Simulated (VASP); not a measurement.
PbI₂ (space group R-3m): computed properties

Computed with PBEsol GGA, VASP's PBE PAW potentials (set 64) (plane waves; VASP).

For PbI2, the space group is R-3m (166). The cell is a = 4.5332 Å, b = 4.5332 Å, c = 21.2404 Å, α = 90.00°, β = 90.00°, γ = 120.00° and the volume per atom is 42.00 Å³/atom. The band gap (over mesh and band path) comes out as 2.14 eV. The smallest direct gap (over mesh and band path) is 2.14 eV, the Hill bulk modulus is 10.4 GPa and the Hill shear modulus is 49 kbar. The Poisson's ratio is 0.294 and the band-edge character is direct, T to T. The density is 6.08 g/cm³ and the optical Γ-point spectrum is 63 (×2), 76 (×2), 91, 114 cm⁻¹. The C11 comes out as 22.7 GPa and the C12 is 8.2 GPa. The C13 comes out as 5.9 GPa, the C33 is 12.5 GPa and the C44 comes out as 3.3 GPa. The C66 is 7.2 GPa.

```
PbI2
1.0
    2.26660     1.30862     7.08014
   -2.26660     1.30862     7.08014
    0.00000    -2.61724     7.08014
Pb I
1 2
Cartesian
  0.00000   0.00000   0.00000
  0.00000   0.00000   5.21120
  0.00000   0.00000  16.02923
```

Unless said otherwise, spin-orbit coupling is left out, though it shifts the bands of the heavy elements here.

The structure comes from a measured PbI2 entry (R-3m) of the Crystallography Open Database, whose conditions weren't checked. It was relaxed first. Symmetry was kept, so distortions that lower it aren't found.
